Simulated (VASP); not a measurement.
Computed with r2SCAN meta-GGA, VASP's PBE PAW potentials (set 64) (plane waves; VASP).

VASP ran on this input.

INCAR:
```
! general
SYSTEM  = BeI2
PREC    = Accurate
ENCUT   = 400
LREAL   = .FALSE.   ! projection in real space or not
LASPH   = .TRUE.   ! aspherical one-centre terms

! electronic loop
EDIFF   = 1E-6
NELM    = 100
ALGO    = Normal   ! blocked Davidson
LMAXMIX = 4   ! l cut-off of mixed one-centre charges
LMIXTAU = .TRUE.

! smearing
ISMEAR  = 0   ! Gaussian
SIGMA   = 0.05   ! width (eV)

! functional
METAGGA = R2SCAN

! ions
IBRION  = 2
NSW     = 60   ! most ionic steps
ISIF    = 3
EDIFFG  = -0.02   ! ionic stop

! output
LWAVE   = .FALSE.
LCHARG  = .FALSE.
```

POSCAR:
```
BeI2
1
   -3.1166778003     5.7727137693     3.0243338253
    3.1166778003    -5.7727137693     3.0243338253
    3.1166778003     5.7727137693    -3.0243338253
Be I
2 4
Direct
  0.2500000000   0.2500000000   0.0000000000
  0.7500000000   0.7500000000   0.0000000000
  0.6149876205   0.2877183836   0.9027060041
  0.3850123795   0.7122816164   0.0972939959
  0.8850123795   0.7877183836   0.6727307631
  0.1149876205   0.2122816164   0.3272692369
```

KPOINTS:
```
Automatic mesh
0
Gamma
5 5 5
0 0 0
```

POTCAR, in this order: Be I (PBE.64 set). Program: vasp_std.

Question: What does the run give for the energy per atom (σ→0), volume per atom?

Answer: 
energy per atom (σ→0): -18478 meV/atom
volume per atom: 36.90 Å^3/atom

File OSZICAR:
```
...
DAV:   3    -0.110870099979E+03    0.68434E-03   -0.23560E-03  1156   0.227E-01    0.723E-02
DAV:   4    -0.110870084534E+03    0.15445E-04   -0.13200E-04  1220   0.929E-02    0.571E-02
DAV:   5    -0.110870003587E+03    0.80947E-04   -0.33851E-04  1104   0.123E-01    0.301E-02
DAV:   6    -0.110870000979E+03    0.26073E-05   -0.37062E-04  1080   0.163E-01    0.143E-02
DAV:   7    -0.110870090098E+03   -0.89119E-04   -0.58032E-05  1080   0.698E-02    0.503E-03
DAV:   8    -0.110870094115E+03   -0.40167E-05   -0.53945E-06  1276   0.160E-02    0.173E-03
DAV:   9    -0.110870094117E+03   -0.15109E-08   -0.22841E-07   720   0.410E-03
   3 F= -.11087009E+03 E0= -.11087009E+03  d E =-.107990E-01
```

The structure comes from a computed database's BeI2 entry (Ibam). This run relaxes it. Symmetry was kept, so distortions that lower it aren't found. The start is the result of an earlier pass.
